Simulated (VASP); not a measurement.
Given:

```xyz
4
Lattice="4.0030 0.0000 0.0000 -2.0015 3.4666 0.0000 0.0000 0.0000 4.9464" Properties=species:S:1:pos:R:3 pbc="T T T"
Pb     0.0000     2.3111     4.6445
Pb     2.0015     1.1555     2.1713
O      0.0000     2.3111     2.1569
O      2.0015     1.1555     4.6301
```

All values below come from PBEsol GGA, VASP's PBE PAW potentials (set 64) (plane waves; VASP). Run with 620 eV cut-off, 6×6×5 Γ-centred mesh, Gaussian smearing of 0.050 eV, potentials Pb_d O.

Energy and stress use the plane-wave basis of the starting cell. That cell is already compressed, with a pressure of about 20 GPa.

Task: The ions, cell shape and volume at an external pressure of 30.0 GPa are relaxed. Which structure does the run end with?

Result: 
```xyz
4
Lattice="3.9289 0.0000 0.0000 -1.9645 3.4025 0.0000 0.0000 0.0000 4.8575" Properties=species:S:1:pos:R:3 pbc="T T T"
Pb     0.0000     2.2683     4.5602
Pb     1.9645     1.1342     2.1315
O      0.0000     2.2683     2.1188
O      1.9645     1.1342     4.5475
```
Space group P6_3/mmc (194), at a tolerance of 0.03 Å.

Task: How do energy and volume change from the first to the last step?

Result: The energy (σ→0) changes by +143.3 meV/atom and the volume by -5.4 %, in 7 ionic steps.

The structure was generated: PbO was put into the wurtzite type (P6_3mc), which need not be its known phase. This run relaxes it under an external pressure of 30 GPa. The starting structure had already flattened from wurtzite to nearly planar PbO layers, and these stay: within the tolerance, the run ends in space group P6_3/mmc. Symmetry was kept, so distortions that lower it aren't found.
